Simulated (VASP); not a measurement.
All values below come from PBE GGA with D4 dispersion, VASP's PBE PAW potentials (set 64) (plane waves; VASP 6.6.1).

Input for VASP

**POSCAR**
```
FeO
1
    4.4784631721     2.4595352103     2.4595352103
    2.4595352103     4.4784631721     2.4595352103
    2.4595352103     2.4595352103     4.4784631721
Fe O
2 2
Direct
  0.0000000000   0.0000000000   0.0000000000
  0.5000000000   0.5000000000   0.5000000000
  0.2500000000   0.2500000000   0.2500000000
  0.7500000000   0.7500000000   0.7500000000
```

**INCAR**
```
SYSTEM = FeO
PREC = Accurate
ENCUT = 520
EDIFF = 1E-6
NELM = 100
ALGO = Normal
LREAL = .FALSE.
LASPH = .TRUE.
ISMEAR = 1
SIGMA = 0.1
GGA = PE
IVDW = 13
LMAXMIX = 4
ISPIN = 2
MAGMOM = 4.0 -4.0 0.0 0.0
LORBIT = 10
LWAVE = .FALSE.
LCHARG = .FALSE.
IBRION = 2
ISIF = 3
NSW = 60
EDIFFG = -0.02
```

### KPOINTS
```
Automatic
0
Gamma
 11 11 11
```

POTCAR, in this order: Fe O (PBE.64 set). Program: vasp_std.

The run wrote:

File OSZICAR:
```
       N       E                     dE             d eps       ncg     rms          rms(c)
DAV:   1     0.257592752101E+03    0.25759E+03   -0.14077E+04 10568   0.191E+03
DAV:   2     0.703286917612E+01   -0.25056E+03   -0.24206E+03 10548   0.408E+02
DAV:   3    -0.335069308508E+02   -0.40540E+02   -0.38722E+02 16136   0.169E+02
DAV:   4    -0.353452927171E+02   -0.18384E+01   -0.17874E+01 14280   0.362E+01
DAV:   5    -0.353868907195E+02   -0.41598E-01   -0.41493E-01 14956   0.491E+00    0.223E+01
DAV:   6    -0.312628402716E+02    0.41241E+01   -0.66576E+01 16596   0.111E+02    0.251E+01
DAV:   7    -0.299054764984E+02    0.13574E+01   -0.10588E+01 16580   0.715E+01    0.127E+01
DAV:   8    -0.299918976787E+02   -0.86421E-01   -0.14032E+00 11324   0.102E+01    0.776E+00
DAV:   9    -0.299457395184E+02    0.46158E-01   -0.24529E-01 17958   0.112E+01    0.158E+00
DAV:  10    -0.299475498745E+02   -0.18104E-02   -0.73774E-02 14208   0.631E+00    0.437E-01
DAV:  11    -0.299463523279E+02    0.11975E-02   -0.20903E-02 16286   0.219E+00    0.102E-01
DAV:  12    -0.299464402877E+02   -0.87960E-04   -0.12028E-03 10790   0.349E-01    0.681E-02
DAV:  13    -0.299464365152E+02    0.37725E-05   -0.26994E-04 14120   0.221E-01    0.294E-02
DAV:  14    -0.299464330421E+02    0.34731E-05   -0.15722E-05 13104   0.742E-02    0.138E-02
DAV:  15    -0.299464332203E+02   -0.17823E-06   -0.58919E-06  9694   0.316E-02
   1 F= -.30960399E+02 E0= -.30959842E+02  d E =-.309604E+02  mag=    -0.0000
       N       E                     dE             d eps       ncg     rms          rms(c)
DAV:   1    -0.299469908786E+02   -0.55784E-03   -0.11044E-01 12314   0.439E+00    0.498E-01
DAV:   2    -0.299435919318E+02    0.33989E-02   -0.11820E-02 11890   0.108E+00    0.318E-01
DAV:   3    -0.299435477352E+02    0.44197E-04   -0.75014E-04 14744   0.486E-01    0.128E-01
DAV:   4    -0.299434870078E+02    0.60727E-04   -0.84279E-05 16640   0.106E-01    0.702E-02
DAV:   5    -0.299434652664E+02    0.21741E-04   -0.39424E-05 13112   0.113E-01    0.287E-02
DAV:   6    -0.299434646325E+02    0.63388E-06   -0.49144E-06  8590   0.587E-02
   2 F= -.30960709E+02 E0= -.30960149E+02  d E =-.310714E-03  mag=     0.0000
```

File OUTCAR:
```
------------------------ aborting loop because EDIFF is reached ----------------------------------------
  Edisp (eV):   -1.01724
  FORCE on cell =-STRESS in cart. coord.  units (eV):
  Direction    XX          YY          ZZ          XY          YZ          ZX
  --------------------------------------------------------------------------------------
  Total       0.07108     0.07108     0.07108     0.05447     0.05447     0.05447
  in kB       2.98597     2.98597     2.98597     2.28814     2.28814     2.28814
  external pressure =        2.99 kB  Pullay stress =        0.00 kB
  volume of cell :       38.14
      direct lattice vectors                 reciprocal lattice vectors
     4.475381816  2.460667098  2.460667098     0.366372178 -0.129976010 -0.129976010
     2.460667098  4.475381816  2.460667098    -0.129976010  0.366372178 -0.129976010
     2.460667098  2.460667098  4.475381816    -0.129976010 -0.129976010  0.366372178
 POSITION                                       TOTAL-FORCE (eV/Angst)
 -----------------------------------------------------------------------------------
      2.46067      4.47538      2.46067         0.000000      0.000000      0.000000
      4.69836      4.69836      4.69836         0.000000     -0.000000      0.000000
      2.34918      2.34918      2.34918        -0.000000     -0.000000      0.000000
      7.04754      7.04754      7.04754        -0.000000      0.000000     -0.000000
 -----------------------------------------------------------------------------------
    total drift:                                0.000000     -0.000000     -0.000000
  FREE ENERGIE OF THE ION-ELECTRON SYSTEM (eV)
  ---------------------------------------------------
  free  energy   TOTEN  =       -30.9607094023 eV

  energy  without entropy=      -30.9590269173  energy(sigma->0) =      -30.96014857

 total charge

# of ion       s       p       d       tot
------------------------------------------
    1        0.302   0.384   6.150   6.835
    2        0.302   0.384   6.150   6.835
    3        1.564   3.432   0.000   4.996
    4        1.564   3.432   0.000   4.996
--------------------------------------------------
tot          3.732   7.631  12.299  23.663

 magnetization (x)

# of ion       s       p       d       tot
------------------------------------------
    1        0.001  -0.007   3.388   3.382
    2       -0.001   0.007  -3.388  -3.382
    3        0.000   0.000   0.000   0.000
    4        0.000   0.000   0.000   0.000
--------------------------------------------------
tot          0.000   0.000   0.000   0.000

 reached required accuracy - stopping structural energy minimisation
```
(Selected blocks of OUTCAR.)

CONTCAR:
```
FeO
   1.00000000000000
     4.4753818157779923    2.4606670977112595    2.4606670977112595
     2.4606670977112595    4.4753818157779923    2.4606670977112595
     2.4606670977112595    2.4606670977112595    4.4753818157779923
  Fe              O
     2     2
Direct
     0.0000000000000000    1.0000000000000000    0.0000000000000000
     0.5000000000000000    0.5000000000000000    0.5000000000000000
     0.2500000000000000    0.2500000000000000    0.2500000000000000
     0.7500000000000000    0.7500000000000000    0.7500000000000000
```

The compound is FeO in the rock salt, AFM-II order structure. This run relaxes it. Symmetry was kept, so distortions that lower it aren't found. The start is the result of an earlier pass.
